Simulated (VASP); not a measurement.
# GePd (Pm-3m) in VASP: notebook

GePd is run at these levels: PBE; tasks: single point.

All numbers are computed with VASP 6.6.1; they aren't measurements. Logs are shortened: lines on timing, memory, paths and dates and some standing lists are left out, and cuts for length are marked.

## 1. The cell of the first run

Symmetry: Pm-3m, No. 221, cubic system. Conventional cell: a = 3.213 Å, b = 3.213 Å, c = 3.213 Å, α = 90.00°, β = 90.00°, γ = 90.00°. Within 3.7 Å of Ge (site symmetry m-3m) lie 8 Pd at 2.78 Å and 6 Ge at 3.21 Å. Pd (site symmetry m-3m) has 8 Ge at 2.78 Å and 6 Pd at 3.21 Å within 3.7 Å.

## 2. Single point, PBE

The input, INCAR:

```
SYSTEM = GePd
PREC = Accurate ; ENCUT = 500
EDIFF = 1E-6 ; ISMEAR = -1
SIGMA = 0.05 ; LREAL = .FALSE.
LASPH = .TRUE. ; NELM = 120
ALGO = Normal ; ISIF = 2
LWAVE = .FALSE. ; LCHARG = .FALSE.
GGA = PE ; NBANDS = 19
GGA_COMPAT = .FALSE.
```

The input, KPOINTS:

```
Automatic mesh
0
G
  8 8 8
  0 0 0
```

The input, POSCAR:

```
GePd
1.0
    3.2134072863      0.0000000000      0.0000000000
    0.0000000000      3.2134072863      0.0000000000
    0.0000000000      0.0000000000      3.2134072863
Ge Pd
1 1
Direct
    0.0000000000      0.0000000000      0.0000000000
    0.5000000000      0.5000000000      0.5000000000
```

Potentials or basis: VASP PAW PBE potentials, release 64 (Ge_d, Pd).

Launch:

```console
$ cat potpaw_PBE.64/Ge_d/POTCAR potpaw_PBE.64/Pd/POTCAR > POTCAR
$ mpirun -np 1 vasp_std > vasp.out
```

OUTCAR:

```text
SYSTEM = GePd
   PREC = Accurate
   ENCUT = 500
   EDIFF = 1E-6
   ISMEAR = -1
   LREAL = .FALSE.
   LASPH = .TRUE.
   NELM = 120
   ISIF = 2
   GGA = PE

 ion  position               nearest neighbor table
   1  0.000  0.000  0.000-   2 2.78   2 2.78   2 2.78   2 2.78   2 2.78   2 2.78   2 2.78   2 2.78

   2  0.500  0.500  0.500-   1 2.78   1 2.78   1 2.78   1 2.78   1 2.78   1 2.78   1 2.78   1 2.78

  LATTYP: Found a simple cubic cell.
 ALAT       =     3.2134072863

  Lattice vectors:

 A1 = (   3.2134072863,   0.0000000000,   0.0000000000)
 A2 = (   0.0000000000,   3.2134072863,   0.0000000000)
 A3 = (   0.0000000000,   0.0000000000,   3.2134072863)

Analysis of symmetry for initial positions (statically):
=====================================================================
 Subroutine PRICEL returns:
 Original cell was already a primitive cell.

 Routine SETGRP: Setting up the symmetry group for a
 simple cubic supercell.

 Subroutine GETGRP returns: Found 48 space group operations
 (whereof 48 operations were pure point group operations)
 out of a pool of 48 trial point group operations.

The static configuration has the point symmetry O_h .

Analysis of symmetry for dynamics (positions and initial velocities):
=====================================================================
 Subroutine PRICEL returns:
 Original cell was already a primitive cell.

 Routine SETGRP: Setting up the symmetry group for a
 simple cubic supercell.

 Subroutine GETGRP returns: Found 48 space group operations
 (whereof 48 operations were pure point group operations)
 out of a pool of 48 trial point group operations.

The dynamic configuration has the point symmetry O_h .

 Subroutine INISYM returns: Found 48 space group operations
 (whereof 48 operations are pure point group operations),
 and found     1 'primitive' translations

----------------------------------------------------------------------------------------

                                     Primitive cell

  volume of cell :      33.1816

  direct lattice vectors                    reciprocal lattice vectors
     3.213407286  0.000000000  0.000000000     0.311196158  0.000000000  0.000000000
     0.000000000  3.213407286  0.000000000     0.000000000  0.311196158  0.000000000
     0.000000000  0.000000000  3.213407286     0.000000000  0.000000000  0.311196158

  length of vectors
     3.213407286  3.213407286  3.213407286     0.311196158  0.311196158  0.311196158

  position of ions in fractional coordinates (direct lattice)
     0.000000000  0.000000000  0.000000000
     0.500000000  0.500000000  0.500000000

  ion indices of the primitive-cell ions
   primitive index   ion index
                 1           1
                 2           2

----------------------------------------------------------------------------------------

 KPOINTS: Automatic mesh

Automatic generation of k-mesh.
 Grid dimensions read from file:
 generate k-points for:    8    8    8

 Generating k-lattice:

  Cartesian coordinates                     Fractional coordinates (reciprocal lattice)
     0.038899520  0.000000000  0.000000000     0.125000000  0.000000000  0.000000000
     0.000000000  0.038899520  0.000000000     0.000000000  0.125000000  0.000000000
     0.000000000  0.000000000  0.038899520     0.000000000  0.000000000  0.125000000

  Length of vectors
     0.038899520  0.038899520  0.038899520

  Shift w.r.t. Gamma in fractional coordinates (k-lattice)
     0.000000000  0.000000000  0.000000000

 Subroutine IBZKPT returns following result:
 ===========================================

 Found     35 irreducible k-points:

 Following reciprocal coordinates:
            Coordinates               Weight
  0.000000  0.000000  0.000000      1.000000
  0.125000  0.000000  0.000000      6.000000
  0.250000  0.000000  0.000000      6.000000
  0.375000  0.000000  0.000000      6.000000
  0.500000  0.000000  0.000000      3.000000
  0.125000  0.125000  0.000000     12.000000
[... 16 lines left out ...]
  0.375000  0.375000  0.125000     24.000000
  0.500000  0.375000  0.125000     24.000000
 [... further k-points ...]
   k-points           NKPTS =     35   k-points in BZ     NKDIM =     35   number of bands    NBANDS=     19
   number of dos      NEDOS =    301   number of ions     NIONS =      2
   total plane-waves  NPLWV =  13824
   dimension x,y,z NGX =    24 NGY =   24 NGZ =   24
   dimension x,y,z NGXF=    48 NGYF=   48 NGZF=   48
   ions per type =               1   1
   NGX,Y,Z   is equivalent  to a cutoff of  12.42, 12.42, 12.42 a.u.
   NGXF,Y,Z  is equivalent  to a cutoff of  24.83, 24.83, 24.83 a.u.
 SYSTEM =  GePd
   PREC   = accura    normal or accurate (medium, high low for compatibility)
   ISTART =      0    job   : 0-new  1-cont  2-samecut
   ICHARG =      2    charge: 1-file 2-atom 10-const
   ISPIN  =      1    spin polarized calculation?
   LNONCOLLINEAR =      F non collinear calculations
   LSORBIT =      F    spin-orbit coupling
   LASPH  =      T    aspherical Exc in radial PAW
   ENCUT  =  500.0 eV  36.75 Ry    6.06 a.u.   5.86  5.86  5.86*2*pi/ulx,y,z
   NELM   =    120;   NELMIN=  2; NELMDL= -5     # of ELM steps
   EDIFF  = 0.1E-05   stopping-criterion for ELM
   LREAL  =      F    real-space projection
   EDIFFG = 0.1E-04   stopping-criterion for IOM
   NSW    =      0    number of steps for IOM
   IBRION =     -1    ionic relax: 0-MD 1-quasi-New 2-CG
   NFREE  =      0    steps in history (QN), initial steepest desc. (CG)
   ISIF   =      2    stress and relaxation
   ISYM   =      2    0-nonsym 1-usesym 2-fastsym
   POTIM  = 0.5000    time-step for ionic-motion
   TEBEG  =    0.0;   TEEND  =   0.0 temperature during run
   PSTRESS=    0.0 pullay stress
   NELECT =      24.0000    total number of electrons
   NUPDOWN=      -1.0000    fix difference up-down
   EMIN   =  10.00;   EMAX   =-10.00  energy-range for DOS
   EFERMI =   0.00;   METHOD = LEGACY
   ISMEAR =    -1;   SIGMA  =   0.05  broadening in eV -4-tet -1-fermi 0-gaus
   EFERMI_NEDOS =   21; number of points for ismear=-14 and -15
   IALGO  =     38    algorithm
   IMIX   =      4    mixing-type and parameters
     AMIX     =   0.40;   BMIX     =  1.00
     AMIX_MAG =   1.60;   BMIX_MAG =  1.00
  volume/ion in A,a.u.               =      16.59       111.96
  Fermi-wavevector in a.u.,A,eV,Ry     =   1.469533  2.777016 29.382169  2.159529
  Thomas-Fermi vector in A             =   2.584899
   LORBIT       =      0    0 simple, 1 ext, 2 COOP (PROOUT), +10 PAW based schemes
   GGA     = PE    functional components
   LHFCALC =     F    Hartree Fock is set to
   AEXX    =    0.0000 exact exchange contribution
   IVDW    =     0    specifies the selected vdW correction
   LEPSILON=     F    determine dielectric tensor
   LRPA    =     F    only Hartree local field effects (RPA)
 non-spin polarized calculation
  energy-cutoff  :      500.00
  volume of cell :       33.18
 maximum number of plane-waves:       860
 NGX is ok and might be reduce to    24
   NGX = 11   NGY = 11   NGZ = 11

 number of electron      23.9999960 magnetization

 Free energy of the ion-electron system (eV)
  ---------------------------------------------------
  ext. energy  EPLUGINS =         0.00000000
  ---------------------------------------------------
  free energy    TOTEN  =       -10.22713687 eV

  energy without entropy =      -10.22149155  energy(sigma->0) =      -10.22431421

 E-fermi :   8.4592     XC(G=0): -12.2083

 val. band max:        8.3232192841   @ k =   0.2500   0.1250   0.1250
 cond. band min:       8.5327704446   @ k =   0.2500   0.2500   0.0000
 fundamental gap:      0.2095511605
 Fermi energy:         8.4591665217

 k-point     1 :       0.0000    0.0000    0.0000
  band No.  band energies     occupation
      1     -16.2657      2.00000
      2     -16.2657      2.00000
      3     -16.2210      2.00000
      4     -16.2210      2.00000
      5     -16.2210      2.00000
      6      -3.2107      2.00000
[... 11 lines left out ...]
     18      26.4598      0.00000
     19      26.4600      0.00000

 k-point     2 :       0.1250    0.0000    0.0000
  band No.  band energies     occupation
      1     -16.2652      2.00000
      2     -16.2587      2.00000
      3     -16.2229      2.00000
      4     -16.2229      2.00000
      5     -16.2206      2.00000
      6      -2.9884      2.00000
[... 11 lines left out ...]
     18      24.6832      0.00000
     19      24.6832      0.00000

 k-point     3 :       0.2500    0.0000    0.0000
  band No.  band energies     occupation
      1     -16.2639      2.00000
      2     -16.2419      2.00000
      3     -16.2274      2.00000
      4     -16.2274      2.00000
      5     -16.2198      2.00000
      6      -2.3445      2.00000
[... 11 lines left out ...]
     18      21.8931      0.00000
     19      21.8931      0.00000

 k-point     4 :       0.3750    0.0000    0.0000
  band No.  band energies     occupation
      1     -16.2627      2.00000
      2     -16.2318      2.00000
      3     -16.2318      2.00000
      4     -16.2250      2.00000
      5     -16.2190      2.00000
      6      -1.3923      2.00000
[... 11 lines left out ...]
     18      19.5208      0.00000
     19      20.3921      0.00000

 k-point     5 :       0.5000    0.0000    0.0000
  band No.  band energies     occupation
      1     -16.2622      2.00000
      2     -16.2337      2.00000
      3     -16.2337      2.00000
      4     -16.2187      2.00000
      5     -16.2181      2.00000
      6      -0.7258      2.00000
[... 11 lines left out ...]
     18      18.3307      0.00000
     19      19.4377      0.00000
[... 334 lines left out ...]
      2     -16.2417      2.00000
      3     -16.2349      2.00000
      4     -16.2294      2.00000
      5     -16.2136      2.00000
      6      -0.6620      2.00000
[... 11 lines left out ...]
     18      21.1764      0.00000
     19      23.2429      0.00000

 k-point    22 :       0.5000    0.2500    0.1250
  band No.  band energies     occupation
      1     -16.2444      2.00000
      2     -16.2414      2.00000
      3     -16.2370      2.00000
      4     -16.2293      2.00000
      5     -16.2070      2.00000
      6      -0.2199      2.00000
[... 11 lines left out ...]
     18      21.7054      0.00000
     19      23.5843      0.00000

 k-point    23 :       0.3750    0.3750    0.1250
  band No.  band energies     occupation
      1     -16.2487      2.00000
      2     -16.2360      2.00000
      3     -16.2353      2.00000
      4     -16.2347      2.00000
      5     -16.2021      2.00000
      6      -0.1410      2.00000
[... 11 lines left out ...]
     18      21.2015      0.00000
     19      24.1112      0.00000

 k-point    24 :       0.5000    0.3750    0.1250
  band No.  band energies     occupation
      1     -16.2515      2.00000
      2     -16.2373      2.00000
      3     -16.2351      2.00000
      4     -16.2345      2.00000
      5     -16.1964      2.00000
      6       0.1232      2.00000
[... 11 lines left out ...]
     18      22.4354      0.00000
     19      22.7290      0.00000

 [... further k-points ...]

------------------------ aborting loop because EDIFF is reached ----------------------------------------

  FORCE on cell =-STRESS in cart. coord.  units (eV):
  Direction    XX          YY          ZZ          XY          YZ          ZX
  --------------------------------------------------------------------------------------
  -------------------------------------------------------------------------------------
  Total       -0.8564743     -0.8564743     -0.8564743      0.0000000      0.0000000      0.0000000
  in kB      -41.3549609    -41.3549609    -41.3549609      0.0000000      0.0000000      0.0000000
  external PRESSURE =     -41.3549609 kB  Pullay stress =       0.0000000 kB

 VOLUME and BASIS-vectors are now :
 -----------------------------------------------------------------------------
  energy-cutoff  :      500.00
  volume of cell :       33.18
      direct lattice vectors                 reciprocal lattice vectors
     3.213407286  0.000000000  0.000000000     0.311196158  0.000000000  0.000000000
     0.000000000  3.213407286  0.000000000     0.000000000  0.311196158  0.000000000
     0.000000000  0.000000000  3.213407286     0.000000000  0.000000000  0.311196158

 POSITION                                       TOTAL-FORCE (eV/Angst)
 -----------------------------------------------------------------------------------
      0.00000      0.00000      0.00000         0.000000      0.000000      0.000000
      1.60670      1.60670      1.60670         0.000000      0.000000      0.000000
 -----------------------------------------------------------------------------------
    total drift:                                0.000000      0.000000     -0.000000

  FREE ENERGIE OF THE ION-ELECTRON SYSTEM (eV)
  ---------------------------------------------------
  free  energy   TOTEN  =       -10.2271368739 eV

  energy  without entropy=      -10.2214915508  energy(sigma->0) =      -10.22431421
```

Wall time 8.5 s (1 thread of AMD EPYC 9R45 (Zen 5), shared host); peak memory 0.12 GiB.

Results:

| Item | Value |
| --- | --- |
| Free energy | -10.2271 eV |
| Pressure | -4.1 GPa |
| Band gap on the k mesh | zero (bands 12 and 13 overlap by 4.05 eV) |

Levels at points of the mesh, in eV from the Fermi level:
| k point | band 10 | band 11 | band 12 | band 13 | band 14 | band 15 |
| --- | --- | --- | --- | --- | --- | --- |
| (0.00, 0.00, 0.00) | -2.19 | -2.19 | 2.30 | 2.30 | 2.30 | 5.94 |
| (0.50, 0.00, 0.00) | -3.31 | -2.13 | -1.05 | 6.13 | 6.13 | 8.12 |
| (0.50, 0.50, 0.00) | -2.78 | -2.78 | -1.49 | -0.54 | 2.26 | 5.34 |
| (0.50, 0.50, 0.50) | -1.45 | -1.45 | 3.12 | 3.12 | 3.12 | 3.15 |

Caveat: the cell stands under tension.

## 3. Single point, PBE

This run uses another cell than the first one, of 16.91 Å³/atom.

The input, INCAR:

```
SYSTEM = GePd
  PREC = Accurate
  ENCUT = 500
  EDIFF = 1E-6
  ISMEAR = -1
  SIGMA = 0.05
  LREAL = .False.
  LASPH = .True.
  NELM = 120
  ALGO = Normal
  ISIF = 2
  LWAVE = .False.
  LCHARG = .True.
  GGA = PE
  LELF = .True.
  LVHAR = .True.
  NBANDS = 19
  GGA_COMPAT = .False.
```

The input, KPOINTS:

```
Automatic mesh
0
Gamma
  8 8 8
  0 0 0
```

The input, POSCAR:

```
GePd
1.0
    3.2338754005      0.0000000000      0.0000000000
    0.0000000000      3.2338754005      0.0000000000
    0.0000000000      0.0000000000      3.2338754005
Ge Pd
1 1
Direct
    0.0000000000      0.0000000000      0.0000000000
    0.5000000000      0.5000000000      0.5000000000
```

Potentials or basis: VASP PAW PBE potentials, release 64 (Ge_d, Pd).

Launch:

```console
$ cat potpaw_PBE.64/Ge_d/POTCAR potpaw_PBE.64/Pd/POTCAR > POTCAR
$ mpirun -np 1 vasp_std > vasp.out
```

Wall time 9 s (1 thread of AMD EPYC 9R45 (Zen 5), shared host); peak memory 0.12 GiB.

The run converged. Its results:

```
Free energy            : -10.2072 eV
Pressure               : -6.0 GPa
Band gap on the k mesh : zero (bands 12 and 13 overlap by 4.03 eV)
```

Levels at points of the mesh, in eV from the Fermi level:
```tsv
k point	band 9	band 10	band 11	band 12	band 13	band 14	band 15	band 16
(0.00, 0.00, 0.00)	-2.11	-2.11	-2.11	2.32	2.32	2.32	5.77	9.23
(0.50, 0.00, 0.00)	-3.20	-3.20	-2.05	-1.01	6.04	6.04	8.15	8.17
(0.50, 0.50, 0.00)	-3.23	-2.68	-2.68	-1.43	-0.56	2.26	5.28	11.64
(0.50, 0.50, 0.50)	-5.13	-1.39	-1.39	3.09	3.09	3.09	3.19	3.19
```

Caveat: the cell stands under tension.

[end of part 1 of 2]
